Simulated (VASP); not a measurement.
Ta2Ag2HgS5 (a cell with a defect), 10 atoms in the cell. The cell holds a defect, 10 atoms: a = 3.390 Å, b = 7.632 Å, c = 8.158 Å, α = 91.10°, β = 89.52°, γ = 77.87°. The cell was built by a generator and needn't be a form met in nature.

```yaml
Program: VASP 6.6.1
Task: single point
Functional: PBE
Potentials_or_basis: VASP PAW PBE potentials, release 64 (Ag, S, Ta_pv, Hg)
Cutoff: 520 eV
k_mesh: 4 × 2 × 2
Occupations: gaussian, width 0.1 eV
Spin: no spin polarisation
Dipole_correction: no
Further_INCAR_settings: ALGO = Fast; EDIFF = 1e-07; NBANDS = 54
```

Potentials or basis: VASP PAW PBE potentials, release 64 (Ag, S, Ta_pv, Hg).

Launch:

```console
$ cat potpaw_PBE.64/Ag/POTCAR potpaw_PBE.64/S/POTCAR potpaw_PBE.64/Ta_pv/POTCAR potpaw_PBE.64/Hg/POTCAR > POTCAR
$ mpirun -np 1 vasp_std > vasp.out
```

Hardware: 1 thread of Intel(R) Xeon(R) 6975P-C (Granite Rapids), with other jobs on the host.

Task: Estimate the wall time of this run.

Result: Wall time 110 s on 1 thread of Intel(R) Xeon(R) 6975P-C (Granite Rapids) (shared host), peak memory 0.39 GiB. Counts: scf iterations 18, k points 12.
